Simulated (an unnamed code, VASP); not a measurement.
# Cross-check of PbO between VASP and the unnamed code

One calculation is typed for both programs; each brings its own data sets. How far apart do they land? The cell is generated by rule, not measured, and may not be a known phase. The cell is taken from a series of runs on this material, whose earlier steps may have relaxed, scaled, displaced or heated it; both programs get it as it stands.

Main program and level: unnamed code; plane waves, with VASP 6.6.1 beside it; PBEsol.

## 1. Set-up

It takes space group Pmmn (No. 59, orthorhombic). The conventional cell has a = 3.971 Å, b = 4.003 Å, c = 5.089 Å, α = 90.00°, β = 90.00°, γ = 90.00°. Nearest to Pb lie 4 O at 2.32 Å. Nearest to O lie 4 Pb at 2.32 Å. Farther neighbours and most contacts between anions are not listed.

## 2. The unnamed code: relaxation of cell and atoms, PBEsol, pair 1

The unnamed code runs on its default PAW (the set named soft_2) files.

The relaxed volume is the usual yardstick between codes: in a stiff, nearly cubic crystal its relative difference is about their pressure difference at one cell divided by the bulk modulus.

File input.yaml:

```yaml
crystal:
  lattice:
    - [3.9709620279, 0.0, 0.0]
    - [0.0, 4.0033512969, 0.0]
    - [0.0, 0.0, 5.0890069473]
  atoms:
    - { symbol: Pb, position: [0.5, 0.0, 0.2328116374] }
    - { symbol: Pb, position: [0.0, 0.5, 0.7671883626] }
    - { symbol: O, position: [0.5, 0.5, 0.0017427141] }
    - { symbol: O, position: [0.0, 0.0, 0.9982572859] }
kpoints:
  mp_grid: { grid: [6, 6, 6] }
hamiltonian:
  xc: pbesol
scf:
  occupations: { method: fixed }
output:
  forces: true
  stress: true
  eigenvalues: true
relax:
  adjacent_minimum: "off"
  f_tol: 0.001
  max_steps: 60
  cell: { stress_tol: 0.01 }
```

The run is started by

```bash
$ dft run input.yaml --threads 4 --pin off --max-ram 7168MiB --backend cpu --events-out ev --progress --plain --runs-dir out
```

Numbers of over 12 decimals in the logs are rounded to 6 here.

The program printed:

```text
Engine: dft, x86_64-unknown-linux-gnu
Pseudopotentials: kind: paw
Pseudopotential: Pb, paw, valence charge 14, recommended cutoff 420 eV (normal), Pb.paw
Pseudopotential: O, paw, valence charge 6, recommended cutoff 420 eV (normal), O.paw
Functional definition: PBEsol
  exchange = pbesol_x
  correlation = pbesol_c
Crystal: 4 atoms, lattice volume = 80.901 Å³
Basis set: ecut = 420 eV, 1601 PW (Γ), exchange–correlation on 54×54×72 points (8 copies of the dense FFT grid, shifted against one another)
Bands: 24, of which v1, the nominal top of the filled ones, is band 20 counted from 1 (19 counted from 0)
Symmetry: 8 space group operations
Space group: Pmmn (ITA 59), of the structure as read, at distance tolerance 4.3e-5 Å
k-points: 64 of 216
Non-local potential: Pb, projectors of the file, l = 0: 2, l = 1: 2, l = 2: 2, l = 3: 2
Non-local potential: O, projectors of the file, l = 0: 2, l = 1: 2, l = 2: 1
PAW form: soft (Blöchl's): semilocal exchange-correlation on the pseudo side does not see the compensation charge
PAW frozen core: Pb, regenerated for the run's functional, and the local potential with it (the file was generated under x = pbe(κ = 0.804, μ = 0.219515), c = pbe(β = 0.066725))
PAW frozen core: O, regenerated for the run's functional, and the local potential with it (the file was generated under x = pbe(κ = 0.804, μ = 0.219515), c = pbe(β = 0.066725))
PAW one-centre angular grid: Pb, 590 points (default); XC on 64 Gauss nodes
PAW one-centre angular grid: O, 110 points (default); XC on 64 Gauss nodes
Initial density: superposition of atomic densities (neutral atoms: chi_scale 0, normalization atom), corrected by the library's trained network
Initial wavefunctions: pseudopotential atomic-orbital guess
Functional: x = pbesol(κ = 0.804, μ = 0.123457), c = pbesol(β = 0.046)
SCF iter   1: F=—  HF=-24630.934909 eV  |F-HF|=—  |Δ(HF+E_count)|=         —  Δρ=1.30e-2  dr2=1.34e-1  ethr=1.77e-3  ⟨swp⟩=5.0  Hψ=5822  notcnv=0  defer=123
preconditioner: auto → Resta (q_TF=auto, 2.426 Å⁻¹)  ε∞=4.0  [insulator: Δε(μ)=1.105 eV  Ē_g=15.180 eV  n_scr=18 (ndim 8)  ℏωp=26.1 eV  f_vac=0.042  ε∞_Penn≈4.0]
SCF iter   2: F=—  HF=-24630.914299 eV  |F-HF|=—  |Δ(HF+E_count)|=   2.06e-2  Δρ=5.74e-3  dr2=2.34e-2  ethr=3.36e-4  ⟨swp⟩=2.1  Hψ=2567  notcnv=0  defer=128
SCF iter   3: F=—  HF=-24630.909527 eV  |F-HF|=—  |Δ(HF+E_count)|=   4.77e-3  Δρ=9.09e-4  dr2=5.34e-4  ethr=5.85e-5  ⟨swp⟩=2.0  Hψ=2058  notcnv=0  defer=128
SCF iter   4: F=—  HF=-24630.909526 eV  |F-HF|=—  |Δ(HF+E_count)|=   9.22e-7  Δρ=2.37e-4  dr2=5.14e-5  ethr=1.34e-6  ⟨swp⟩=2.0  Hψ=2816  notcnv=0  defer=128
SCF iter   5: F=—  HF=-24630.909509 eV  |F-HF|=—  |Δ(HF+E_count)|=   1.65e-5  Δρ=5.36e-5  dr2=3.37e-6  ethr=1.29e-7  ⟨swp⟩=2.0  Hψ=1997  notcnv=0  defer=120
SCF iter   6: F=—  HF=-24630.909510 eV  |F-HF|=—  |Δ(HF+E_count)|=   1.00e-6  Δρ=2.13e-5  dr2=5.55e-7  ethr=8.43e-9  ⟨swp⟩=2.4  Hψ=2178  notcnv=0  defer=123
SCF iter   7: F=-24630.909511 eV  HF=-24630.909511 eV  |F-HF|=5.83e-9  |Δ(HF+E_count)|=   1.93e-7  Δρ=2.87e-6  dr2=5.68e-9  ethr=2.50e-10  ⟨swp⟩=9.1  Hψ=8756  notcnv=0
SCF 1 converged in 7 iterations: F = -24630.909511 eV  dr2 = 5.68e-9
  greatest PAW one-centre occupation: 0.983 electrons in one spin orbital (limit 2), on the Pb atom at site 1 (counted from 0), in its partial waves of l = 2
relax step   1: F+E_penalty+E_count = -24630.90951070 eV  Δ(F+E_penalty+E_count) = +0.000e0 eV  max|allowed force component| = 2.178e-4 eV/Å  Δτ_max = 0.0000 Å  P = -0.000 GPa  Ω = 80.901 Å³  (7 SCF iters, dr2 threshold 1.00e-7 eV, accepted)
[...]
relax step   4: F+E_penalty+E_count = -24630.90954524 eV  Δ(F+E_penalty+E_count) = -3.712e-5 eV  max|allowed force component| = 5.687e-3 eV/Å  Δτ_max = 0.0035 Å  P = +0.021 GPa  Ω = 80.886 Å³  energy of the carried Pulay correction = +3.068e-5 eV  (9 SCF iters, accepted)
[...]
relax step   5: F+E_penalty+E_count = -24630.90953082 eV  Δ(F+E_penalty+E_count) = +1.442e-5 eV  max|allowed force component| = 8.349e-3 eV/Å  Δτ_max = 0.0032 Å  P = +0.001 GPa  Ω = 80.890 Å³  energy of the carried Pulay correction = +2.377e-5 eV  (5 SCF iters, dr2 threshold 6.41e-9 eV, rejected (line search))
[...]
relax step   6: F+E_penalty+E_count = -24630.90951856 eV  Δ(F+E_penalty+E_count) = +2.668e-5 eV  max|allowed force component| = 6.240e-5 eV/Å  Δτ_max = 0.0002 Å  P = +0.000 GPa  Ω = 80.903 Å³  energy of the carried Pulay correction = -2.683e-6 eV  (8 SCF iters, accepted)
[...]
relax step   7: F+E_penalty+E_count = -24630.90950338 eV  Δ(F+E_penalty+E_count) = +1.519e-5 eV  max|allowed force component| = 6.635e-5 eV/Å  Δτ_max = 0.0000 Å  P = +0.000 GPa  Ω = 80.903 Å³  stress off target by 7.00e-3 GPa  SCF on the basis re-selected at this cell (its energy is not comparable with the rows above)  (5 SCF iters)
basis re-selected at this cell: Δ(F+E_penalty+E_count) = +1.519e-5 eV, ΔP = +0.000 GPa vs the last step (what re-selecting the basis moved, of the pressure what is left beyond the Pulay correction that the steps carried, after the strain that the cell walked since its last selection, with what the two solves' SCF thresholds leave and, on support functions, any second-order correction that the steps lacked; it is no m [...]
SCF converged after 5 iterations
Free energy (F): -24630.909503 eV
Harris-Foulkes:  -24630.909503 eV  (|F-HF|=1.09e-11)
Internal energy: -24630.909503 eV  (E = F + TS)
E sigma→0 (E₀):  -24630.909503 eV
Fermi energy:    8.130429 eV
--- Per-component energies (eV) ---
  E_band       = -117.465326
  E_kinetic    = 926.514678
  E_local      = -3183.609491  (includes V_loc(G=0)·N_el)
  E_nonlocal   = 802.938509
  E_hartree    = 1266.133990
  E_xc         = -582.729525
  E_vxc        = -451.237191  (∫ρ·V_xc dr)
  E_paw        = -20817.565434  (= ΣΔE_a)
  E_vpaw       = -744.344632  (= ΣTr[D̂ρ^β])
  E_aug_tail   = 0.004817  (compensation charges beyond the density's cutoff)
  E_ewald      = -3042.791856
  E_core_change = 0.194809  (= ΣΔE_core)
  E_smearing   = -0.000000  (= −TS)
  E_closure    = -0.000000  (closes the sum)
  Σ components = -24630.909503   (vs F -24630.909503, Δ=0.00e0)
--- Forces (eV/Å), atoms counted from 1 ---
  atom   1  Pb     0.00000000     0.00000000     0.00006635
  atom   2  Pb     0.00000000    -0.00000000    -0.00006635
  atom   3  O      0.00000000     0.00000000    -0.00000430
  atom   4  O      0.00000000    -0.00000000     0.00000430
  max |Σ_I F_I| component: 0.00e0 eV/Å
--- Stress (GPa, compression-positive) ---
        0.007000      -0.000000      -0.000000
       -0.000000      -0.006228      -0.000000
       -0.000000      -0.000000       0.000336
  P = ⅓ Tr σ = 0.0004 GPa (0.004 kbar)
--- Band table (eV; the first three rows and the last of 64) ---
  k-point 0: bands = [... 16 lower, 6.4453, 6.4731, 6.4741, 8.1304, 10.3802, 13.3810, 13.7921, 13.8463]
  k-point 1: bands = [... 16 lower, 6.4367, 6.4678, 6.4682, 7.9787, 10.1879, 13.0948, 13.1474, 13.2855]
  k-point 2: bands = [... 16 lower, 6.4181, 6.4543, 6.4554, 7.5251, 10.0055, 12.4163, 12.4694, 12.7031]
  k-point 63: bands = [... 16 lower, 5.9486, 5.9486, 7.1046, 7.1046, 11.5950, 11.5950, 12.7014, 12.7014]
--- Relaxed structure (6 steps of the walk, 4 accepted, 1 SCFs on fresh bases) ---
  F+E_penalty+E_count = -24630.90950338 eV   max|allowed force component| = 6.635e-5 eV/Å   (the final SCF, on the basis selected at the relaxed cell)
  cell:  # Å, volume = 80.9026 Å³
    - [3.978343, 0.0, 0.0]
    - [0.0, 3.995968, 0.0]
    - [0.0, 0.0, 5.089070]
  atoms:
    - { symbol: Pb, position: [0.5, 0.0, 0.232809] }
    - { symbol: Pb, position: [0.0, 0.500000, 0.767191] }
    - { symbol: O, position: [0.5, 0.500000, 0.000947117] }
    - { symbol: O, position: [0.0, 0.0, 0.999053] }
```

Run time: 7 s. Hardware: 4 threads of Intel Xeon 6975P-C (Granite Rapids), shared host; peak memory 0.48 GiB.

## 3. VASP: relaxation of cell and atoms, PBEsol, pair 1

The same cell, functional and mesh now go to VASP, with its own data sets.

Lines of VASP's logs that name or quote its potential files are left out.

File INCAR:

```
SYSTEM = PbO
PREC = Accurate
ENCUT = 600
EDIFF = 1E-07
NELM = 120
ISMEAR = 0
SIGMA = 0.01
LREAL = .FALSE.
ALGO = Normal
GGA = PS
NBANDS = 26
LORBIT = 11
LWAVE = .FALSE.
LCHARG = .FALSE.
ISIF = 3
IBRION = 2
NSW = 80
EDIFFG = -0.005
LASPH = .TRUE.
GGA_COMPAT = .FALSE.
NELMIN = 4
EFERMI = MIDGAP
KPAR = 2
```

File POSCAR:

```
PbO
1.0
    3.9709620000      0.0000000000      0.0000000000
    0.0000000000      4.0033510000      0.0000000000
    0.0000000000      0.0000000000      5.0890070000
Pb O
2 2
Direct
    0.5000000000      0.0000000000      0.2328116271
    0.0000000000      0.5000001249      0.7671883729
    0.5000000000      0.5000001249      0.0017427761
    0.0000000000      0.0000000000      0.9982572239
```

File KPOINTS:

```
Automatic mesh
0
Gamma
6 6 6
0 0 0
```

PAW data sets: Pb_d and O (PBE family, release 64).

The run is started by

```bash
$ mpirun -np 2 vasp_std
```

The program printed:

```text
[banner, memory and clock lines left out]
running    2 mpi-ranks, on    1 nodes
 distrk:  each k-point on    1 cores,    2 groups
 distr:  one band on    1 cores,    1 groups

 POSCAR found type information on POSCAR PbO
 POSCAR found :  2 types and       4 ions
|                                                                             |
|               ----> ADVICE to this user running VASP <----                  |
|                                                                             |
|     You enforced a specific xc type in the INCAR file but a different       |
|     [... a line on the potential file left out ...]
|     I HOPE YOU KNOW WHAT YOU ARE DOING!                                     |
|                                                                             |

 LDA part: xc-table for (Slater+PW92), standard interpolation
 POSCAR, INCAR and KPOINTS ok, starting setup
 FFT: planning ... GRIDC
 FFT: planning ... GRID_SOFT
 FFT: planning ... GRID
 WAVECAR not read
 entering main loop
       N       E                     dE             d eps       ncg     rms          rms(c)
DAV:   1     0.480050773061E+03    0.48005E+03   -0.21678E+04  3328   0.202E+03
DAV:   2     0.394394428468E+02   -0.44061E+03   -0.42741E+03  3424   0.492E+02
DAV:   3    -0.240438500126E+02   -0.63483E+02   -0.61961E+02  4388   0.197E+02
DAV:   4    -0.269142262313E+02   -0.28704E+01   -0.28566E+01  3844   0.435E+01
DAV:   5    -0.270029795636E+02   -0.88753E-01   -0.88684E-01  4184   0.812E+00    0.114E+01
DAV:   6    -0.230966331714E+02    0.39063E+01   -0.23596E+01  4956   0.405E+01    0.524E+00
DAV:   7    -0.229250821943E+02    0.17155E+00   -0.26918E+00  4166   0.123E+01    0.246E+00
DAV:   8    -0.228987604009E+02    0.26322E-01   -0.64517E-01  3704   0.548E+00    0.109E+00
DAV:   9    -0.228779655196E+02    0.20795E-01   -0.95425E-02  5314   0.263E+00    0.263E-01
DAV:  10    -0.228792798099E+02   -0.13143E-02   -0.13991E-02  4010   0.797E-01    0.761E-02
DAV:  11    -0.228791819302E+02    0.97880E-04   -0.19112E-03  5528   0.362E-01    0.687E-02
DAV:  12    -0.228791245837E+02    0.57346E-04   -0.26565E-04  4978   0.175E-01    0.257E-02
DAV:  13    -0.228791196805E+02    0.49032E-05   -0.73255E-05  4034   0.573E-02    0.892E-03
DAV:  14    -0.228791183061E+02    0.13744E-05   -0.76040E-06  5048   0.322E-02    0.169E-03
DAV:  15    -0.228791180092E+02    0.29686E-06   -0.71798E-07  3968   0.653E-03    0.375E-04
DAV:  16    -0.228791180146E+02   -0.53897E-08   -0.28079E-08  1890   0.241E-03
   1 F= -.22879118E+02 E0= -.22879118E+02  d E =-.228791E+02
[... from here on, the cycles between the ionic steps are left out ...]
   2 F= -.22879167E+02 E0= -.22879167E+02  d E =-.491260E-04
   3 F= -.22879182E+02 E0= -.22879182E+02  d E =-.644222E-04
   4 F= -.22879232E+02 E0= -.22879232E+02  d E =-.494044E-04
   5 F= -.22879302E+02 E0= -.22879302E+02  d E =-.119288E-03
   6 F= -.22879359E+02 E0= -.22879359E+02  d E =-.574446E-04
   7 F= -.22879426E+02 E0= -.22879426E+02  d E =-.123866E-03
   8 F= -.22879369E+02 E0= -.22879369E+02  d E =-.675090E-04
   9 F= -.22879435E+02 E0= -.22879435E+02  d E =-.133434E-03
  10 F= -.22879431E+02 E0= -.22879431E+02  d E =0.430493E-05
  11 F= -.22879448E+02 E0= -.22879448E+02  d E =-.129738E-04
 curvature:  -1.36 expect dE=-0.150E-04 dE for cont linesearch -0.832E-08
 trial: gam= 0.34433 g(F)=  0.612E-06 g(S)=  0.104E-04 ort = 0.737E-06 (trialstep = 0.171E+01)
 search vector abs. value=  0.220E-04
 bond charge predicted
       N       E                     dE             d eps       ncg     rms          rms(c)
DAV:   1    -0.228798802724E+02   -0.43213E-03   -0.21336E-02  4750   0.167E+00    0.123E-01
DAV:   2    -0.228795234585E+02    0.35681E-03   -0.15128E-03  4448   0.395E-01    0.418E-02
DAV:   3    -0.228794640303E+02    0.59428E-04   -0.16759E-04  4306   0.230E-01    0.191E-02
DAV:   4    -0.228794548379E+02    0.91924E-05   -0.58664E-05  5006   0.978E-02    0.590E-03
DAV:   5    -0.228794556746E+02   -0.83671E-06   -0.75217E-06  4936   0.348E-02    0.264E-03
DAV:   6    -0.228794556804E+02   -0.57926E-08   -0.11599E-06  4630   0.152E-02    0.649E-04
DAV:   7    -0.228794557634E+02   -0.82964E-07   -0.13220E-07  1790   0.316E-03
  12 F= -.22879456E+02 E0= -.22879456E+02  d E =-.763071E-05
 trial-energy change:   -0.000008  1 .order   -0.000007   -0.000019    0.000005
 step:   1.3910(harm=  1.3569)  dis= 0.00053  next Energy=   -22.879456 (dE=-0.811E-05)
 reached required accuracy - stopping structural energy minimisation
```

Hardware: 2 MPI ranks of Intel Xeon Platinum 8488C (Sapphire Rapids), shared host.

OUTCAR, selected parts (step 3):

```text
ion  position               nearest neighbor table
   1  0.500  0.000  0.233-   4 2.32   4 2.32   3 2.32   3 2.32   2 3.68   2 3.68   2 3.68   2 3.68
                             2 3.92   2 3.92   2 3.92   2 3.92
   2  0.000  0.500  0.767-   3 2.32   3 2.32   4 2.32   4 2.32   1 3.68   1 3.68   1 3.68   1 3.68
                             1 3.92   1 3.92   1 3.92   1 3.92
   3  0.500  0.500  0.002-   2 2.32   2 2.32   1 2.32   1 2.32
   4  0.000  0.000  0.998-   1 2.32   1 2.32   2 2.32   2 2.32

  LATTYP: Found a simple orthorhombic cell.
 ALAT       =     3.9709620000
 B/A-ratio  =     1.0081564618
 C/A-ratio  =     1.2815552000

 Subroutine GETGRP returns: Found  8 space group operations
 (whereof  4 operations were pure point group operations)

The static configuration has the point symmetry C_2v.
 The point group associated with its full space group is D_2h.

 Found     64 irreducible k-points:

   k-points           NKPTS =     64   k-points in BZ     NKDIM =     64   number of bands    NBANDS=     26

   dimension x,y,z NGX =    32 NGY =   32 NGZ =   42
   dimension x,y,z NGXF=    64 NGYF=   64 NGZF=   84

   ENCUT  =  600.0 eV  44.10 Ry    6.64 a.u.   7.93  8.00 10.16*2*pi/ulx,y,z

   NELECT =      40.0000    total number of electrons

 k-points in reciprocal lattice and weights: Automatic mesh
   0.00000000  0.00000000  0.00000000       0.005
   0.16666667  0.00000000  0.00000000       0.009
   0.33333333  0.00000000  0.00000000       0.009
   0.50000000  0.00000000  0.00000000       0.005
   0.00000000  0.16666667  0.00000000       0.009
   0.16666667  0.16666667  0.00000000       0.019
   0.33333333  0.16666667  0.00000000       0.019
   0.50000000  0.16666667  0.00000000       0.009
   0.00000000  0.33333333  0.00000000       0.009
[...]
0.33333333  0.50000000  0.50000000       0.009
   0.50000000  0.50000000  0.50000000       0.005

 average (electrostatic) potential at core
       1 -91.1738       2 -91.1738       3 -69.4964       4 -69.4964

 E-fermi :   5.4465

 k-point     1 :       0.0000    0.0000    0.0000
  band No.  band energies     occupation
    ...
     16       0.5924      2.00000
     17       3.1640      2.00000
     18       3.1931      2.00000
     19       3.1943      2.00000
     20       4.8350      2.00000
     21       7.1149      0.00000
     22      10.1659      0.00000
     23      10.4587      0.00000
     24      10.5367      0.00000
     25      11.3364      0.00000
    ...

 k-point     2 :       0.1667    0.0000    0.0000
  band No.  band energies     occupation
    ...
     16       0.7152      2.00000
     17       2.6492      2.00000
     18       3.0033      2.00000
     19       3.0935      2.00000
     20       4.8347      2.00000
     21       7.8160      0.00000
     22       9.0074      0.00000
     23      10.5674      0.00000
     24      10.6048      0.00000
     25      10.7224      0.00000
    ...

 k-point     3 :       0.3333    0.0000    0.0000
  band No.  band energies     occupation
    ...
     16       1.1790      2.00000
     17       2.2129      2.00000
     18       2.4959      2.00000
     19       2.7333      2.00000
     20       4.2816      2.00000
     21       8.0954      0.00000
     22       8.4405      0.00000
     23      10.3901      0.00000
     24      11.0092      0.00000
     25      11.3777      0.00000
    ...

  Total       -0.0021247      0.0076191      0.0036812      0.0000000      0.0000000      0.0000000
  in kB       -0.0423586      0.1518954      0.0733882      0.0000000      0.0000000      0.0000000
  external PRESSURE =       0.0609750 kB  Pullay stress =       0.0000000 kB

  energy-cutoff  :      600.00
  volume of cell :       80.37
      direct lattice vectors                 reciprocal lattice vectors
     3.975733599  0.000000000  0.000000000     0.251525907  0.000000000  0.000000000
     0.000000000  4.001745701  0.000000000     0.000000000  0.249890941  0.000000000
     0.000000000  0.000000000  5.051279819     0.000000000  0.000000000  0.197969631

 POSITION                                       TOTAL-FORCE (eV/Angst)
 -----------------------------------------------------------------------------------
      1.98787      0.00000      1.18567         0.000000      0.000000      0.002536
      0.00000      2.00087      3.86561         0.000000      0.000000     -0.002536
      1.98787      2.00087      0.00780         0.000000      0.000000     -0.004396
      0.00000      0.00000      5.04347         0.000000      0.000000      0.004396
 -----------------------------------------------------------------------------------
    total drift:                                0.000000     -0.000696     -0.000001

  FREE ENERGIE OF THE ION-ELECTRON SYSTEM (eV)
  ---------------------------------------------------
  free  energy   TOTEN  =       -22.8794557634 eV

  energy  without entropy=      -22.8794557634  energy(sigma->0) =      -22.87945576

 reached required accuracy - stopping structural energy minimisation

 total charge
# of ion       s       p       d       tot
------------------------------------------
    1        1.366   0.628   9.878  11.872
    2        1.366   0.628   9.878  11.872
    3        1.571   3.373   0.000   4.944
    4        1.571   3.373   0.000   4.944
--------------------------------------------------
tot          5.874   8.003  19.755  33.632

[... 3 further parts left out ...]
```

CONTCAR:

```
PbO
   1.00000000000000
     3.9757335991961669    0.0000000000000000    0.0000000000000000
     0.0000000000000000    4.0017457008059569    0.0000000000000000
     0.0000000000000000    0.0000000000000000    5.0512798192731818
  Pb              O
     2     2
Direct
     0.5000000000000000    0.0000000000000000    0.2347265211381359
     0.0000000000000000    0.5000001248999979    0.7652734788618639
     0.5000000000000000    0.5000001248999979    0.0015451181839742
     0.0000000000000000    0.0000000000000000    0.9984548818160256
```

The run keeps the 8 symmetry operations of its start, so it cannot find a distortion of lower symmetry.

## 4. Comparison

Known differences besides the potentials themselves: fixed occupations in the unnamed code, narrow Gaussian smearing in VASP; the cutoff is 420 eV in the unnamed code and 600 eV in VASP; the unnamed code makes its cores anew for this functional, VASP keeps those of its PBE data sets; the unnamed code adds a Pulay correction to the stress that steers its cell, VASP none. Total energies have different zeros and are not compared.

The two programs side by side:

```
                                         quantity  unnamed  VASP  difference
                                      volume (Å³)   80.90  80.37     +0.67 %
edge a after relaxation, in the typed setting (Å)   3.978  3.976     +0.07 %
edge b after relaxation, in the typed setting (Å)   3.996  4.002     -0.14 %
edge c after relaxation, in the typed setting (Å)   5.089  5.051     +0.75 %
```

[end of part 1 of 2]

[Lines on the potential files, build, host, timing and source positions are cut from VASP's logs without a mark.]

[Logs are printed without paths, hosts, clocks, repeated set-up lines and the standing remarks that a program may print on its own settings, such as how far it seeks lower states.]

[Hosts, paths, dates, database ids (printed as entryN), source tags and the programs' standing remarks are cut or masked in the printed files.]

[VASP runs that did not converge can be left out without a line of their own.]
